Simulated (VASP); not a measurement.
Calculation: PBEsol GGA, VASP's PBE PAW potentials (set 64) (plane waves; VASP).

Input for VASP

### INCAR
```
# general
SYSTEM   =  Ga2O3
PREC     =  Accurate
ENCUT    =  520   # plane-wave cut-off (eV)
LREAL    =  F   # projection in real space or not
LASPH    =  T   # aspherical one-centre terms

# electronic loop
EDIFF    =  1E-6
NELM     =  100
ALGO     =  Normal   # blocked Davidson
LMAXMIX  =  4

# smearing
ISMEAR   =  0
SIGMA    =  0.05   # width (eV)

# functional
GGA      =  PS   # PBEsol

# ions
IBRION   =  2
NSW      =  60   # most ionic steps
ISIF     =  3   # ions, shape and volume
EDIFFG   =  -0.02   # ionic stop

# output
LWAVE    =  F
LCHARG   =  F
```

**POSCAR**
```
Ga2O3
1.0
  2.5023148745   1.4447120483   4.4902651276
 -2.5023148745   1.4447120483   4.4902651276
  0.0000000000  -2.8894240966   4.4902651276
Ga O
4 6
Direct
  0.8556592426   0.8556592426   0.8556592426
  0.1443407574   0.1443407574   0.1443407574
  0.6443407574   0.6443407574   0.6443407574
  0.3556592426   0.3556592426   0.3556592426
  0.7500000000   0.4469184378   0.0530815622
  0.2500000000   0.5530815622   0.9469184378
  0.0530815622   0.7500000000   0.4469184378
  0.9469184378   0.2500000000   0.5530815622
  0.4469184378   0.0530815622   0.7500000000
  0.5530815622   0.9469184378   0.2500000000
```

### KPOINTS
```
Automatic mesh
0
Gamma
5 5 5
0 0 0
```

POTCAR, in this order: Ga_d O (PBE.64 set). Program: vasp_std.

Task: Estimate the energy per atom (σ→0).

Result: 
```
Item                            Value
---------------------  --------------
energy per atom (σ→0)  -6.381 eV/atom
```

### OSZICAR
```
...
   1 F= -.63809004E+02 E0= -.63809004E+02  d E =-.638090E+02
       N       E                     dE             d eps       ncg     rms          rms(c)
DAV:   1    -0.638091242621E+02   -0.12013E-03   -0.34001E-02  2124   0.105E+00    0.659E-02
DAV:   2    -0.638091813099E+02   -0.57048E-04   -0.13767E-03  2680   0.306E-01    0.350E-02
DAV:   3    -0.638091605678E+02    0.20742E-04   -0.10785E-04  2800   0.744E-02    0.112E-02
DAV:   4    -0.638091590562E+02    0.15116E-05   -0.13985E-05  2472   0.260E-02    0.445E-03
DAV:   5    -0.638091588490E+02    0.20716E-06   -0.18986E-06  1668   0.106E-02
   2 F= -.63809159E+02 E0= -.63809159E+02  d E =-.154900E-03
```

The structure comes from a computed database's Ga2O3 entry (R-3c); how it stands against other phases isn't given here. This run relaxes it. Symmetry was kept, so distortions that lower it aren't found. The start is the result of an earlier pass.
